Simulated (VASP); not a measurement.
A run of VASP 6.6.1 is set up as follows.

INCAR

```
SYSTEM = VSi63C64
  PREC = Accurate
  ENCUT = 420
  EDIFF = 1E-7
  ISMEAR = 0
  SIGMA = 0.01
  LREAL = .False.
  LASPH = .True.
  NELM = 120
  ALGO = Normal
  ISIF = 2
  LWAVE = .False.
  LCHARG = .False.
  ISPIN = 2
  MAGMOM = 1 0 0 0 0 0 0 0 0 0 0 0 0 0 0 0 0 0 0 0 0 0 0 0 0 0 0 0 0 0 0 0 0 0 0 0 0 0 0 0 0 0 0 0 0 0 0 0 0 0 0 0 0 0 0 0 0 0 0 0 0 0 0 0 0 0 0 0 0 0 0 0 0 0 0 0 0 0 0 0 0 0 0 0 0 0 0 0 0 0 0 0 0 0 0 0 0 0 0 0 0 0 0 0 0 0 0 0 0 0 0 0 0 0 0 0 0 0 0 0 0 0 0 0 0 0 0 0
  LORBIT = 11
  NUPDOWN = 1
  LMAXMIX = 4
  METAGGA = R2SCAN
  LMIXTAU = .True.
  LHYPERFINE = .True.
  ISYM = 0
  NCORE = 4
  NGYROMAG = 11.2133 -8.4655 10.7084
  LEFG = .True.
  QUAD_EFG = -52.0 0 0
```

The input KPOINTS:

```
Automatic mesh
0
Gamma
  1 1 1
  0 0 0
```

The input POSCAR:

```
VSi63C64
1.0
   12.3760000000      0.0000000000      0.0000000000
   -6.1880000000     10.7179303972      0.0000000000
    0.0000000000      0.0000000000     10.1300000000
V Si C
1 63 64
Direct
    0.0008381000      0.0004130000      0.9937284000
    0.0838643000      0.1675970000      0.2503667000
    0.0003458000      0.0001720000      0.4997076000
    0.1678883000      0.0839448000      0.7494056000
    0.9999739000      0.2505570000      0.0003724000
    0.0833903000      0.4168689000      0.2496660000
[... 120 lines left out ...]
    0.7494540000      0.7497086000      0.6864070000
    0.9113282000      0.8247953000      0.9344931000
```

Potentials or basis: VASP PAW PBE potentials, release 64 (V_sv, Si, C).

Run with:

```console
$ cat potpaw_PBE.64/V_sv/POTCAR potpaw_PBE.64/Si/POTCAR potpaw_PBE.64/C/POTCAR > POTCAR
$ mpirun -np 8 vasp_std > vasp.out
```

Predict the largest force.

0.132 eV/Å.

Caveat: the PAW data sets were made with another functional, which shifts forces and pressure a little; the total moment is fixed, so each spin has its own Fermi level.

Timing: the VASP run behind this (128 atoms in its input) took 12 min of wall time on 8 MPI ranks of Intel Xeon 6975P-C (Granite Rapids). The host was shared, so the time is rough.
